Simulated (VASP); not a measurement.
These are PBE GGA, VASP's PBE PAW potentials (set 64) (plane waves; VASP) values and carry that method's errors.

The input files of a VASP run:

POSCAR:
```
Hf
1
    1.5555070000    -2.8299640000     0.0000000000
    1.5555070000     2.8299640000     0.0000000000
    0.0000000000     0.0000000000     5.0645630000
Hf
2
Direct
  0.3333330000   0.6666670000   0.2500000000
  0.6859900000   0.3526560000   0.7500000000
```

File KPOINTS:
```
Automatic mesh
0
Gamma
12 12 7
0 0 0
```

### INCAR
```
EDIFF = 1E-6
SIGMA = 0.1   # width (eV)
LMAXMIX = 6
ENCUT = 400   # plane-wave cut-off (eV)
LCHARG = F
NELM = 100   # most electronic steps
LASPH = T   # aspherical one-centre terms
ALGO = Normal
SYSTEM = Hf
PREC = Accurate
ISMEAR = 1   # Methfessel-Paxton
GGA = PE
LREAL = F   # projection in real space or not
ISIF = 2
LWAVE = F
```

POTCAR, in this order: Hf_pv (PBE.64 set). Program: vasp_std.

The resulting files:

File OSZICAR:
```
       N       E                     dE             d eps       ncg     rms          rms(c)
DAV:   1     0.408070706819E+02    0.40807E+02   -0.10261E+04  8384   0.111E+03
DAV:   2    -0.187516201959E+02   -0.59559E+02   -0.58427E+02 10430   0.239E+02
DAV:   3    -0.205122632537E+02   -0.17606E+01   -0.17227E+01 11176   0.284E+01
DAV:   4    -0.205282258254E+02   -0.15963E-01   -0.15951E-01  9758   0.342E+00
DAV:   5    -0.205284862168E+02   -0.26039E-03   -0.26034E-03 11348   0.347E-01    0.653E+01
DAV:   6    -0.200094912792E+02    0.51899E+00   -0.49995E-01  8810   0.546E+00    0.386E+01
DAV:   7    -0.198285887038E+02    0.18090E+00   -0.83219E-01  9054   0.674E+00    0.196E+00
DAV:   8    -0.198189889794E+02    0.95997E-02   -0.55223E-02  9416   0.180E+00    0.260E-01
DAV:   9    -0.198190860845E+02   -0.97105E-04   -0.11456E-03 11606   0.271E-01    0.212E-01
DAV:  10    -0.198190748017E+02    0.11283E-04   -0.58283E-05  9628   0.616E-02    0.277E-01
DAV:  11    -0.198190770852E+02   -0.22835E-05   -0.80149E-06 10742   0.232E-02    0.141E-02
DAV:  12    -0.198190773730E+02   -0.28781E-06   -0.50498E-07  6496   0.590E-03
   1 F= -.19819077E+02 E0= -.19819270E+02  d E =0.578542E-03
```

**OUTCAR**
```
------------------------ aborting loop because EDIFF is reached ----------------------------------------
  FORCE on cell =-STRESS in cart. coord.  units (eV):
  Direction    XX          YY          ZZ          XY          YZ          ZX
  --------------------------------------------------------------------------------------
  Total        1.2831864     -0.6994354      0.0214311     -0.1780470      0.0000000      0.0000000
  in kB       46.1079139    -25.1323631      0.7700696     -6.3976502      0.0000000      0.0000000
  external PRESSURE =       7.2485401 kB  Pullay stress =       0.0000000 kB
  volume of cell :       44.59
      direct lattice vectors                 reciprocal lattice vectors
     1.555507000 -2.829964000  0.000000000     0.321438605 -0.176680693  0.000000000
     1.555507000  2.829964000  0.000000000     0.321438605  0.176680693  0.000000000
     0.000000000  0.000000000  5.064563000     0.000000000  0.000000000  0.197450402
 POSITION                                       TOTAL-FORCE (eV/Angst)
 -----------------------------------------------------------------------------------
      1.55551      0.94332      1.26614         0.136703     -0.123116      0.000000
      1.61562     -0.94332      3.79842        -0.136703      0.123116      0.000000
 -----------------------------------------------------------------------------------
    total drift:                                0.000005     -0.000000      0.000000
  FREE ENERGIE OF THE ION-ELECTRON SYSTEM (eV)
  ---------------------------------------------------
  free  energy   TOTEN  =       -19.8190773730 eV

  energy  without entropy=      -19.8196559152  energy(sigma->0) =      -19.81927022
```
(Selected blocks of OUTCAR.)

The compound is Hf in the hcp structure. The cell was not relaxed at this level, atoms are displaced from their ideal sites.
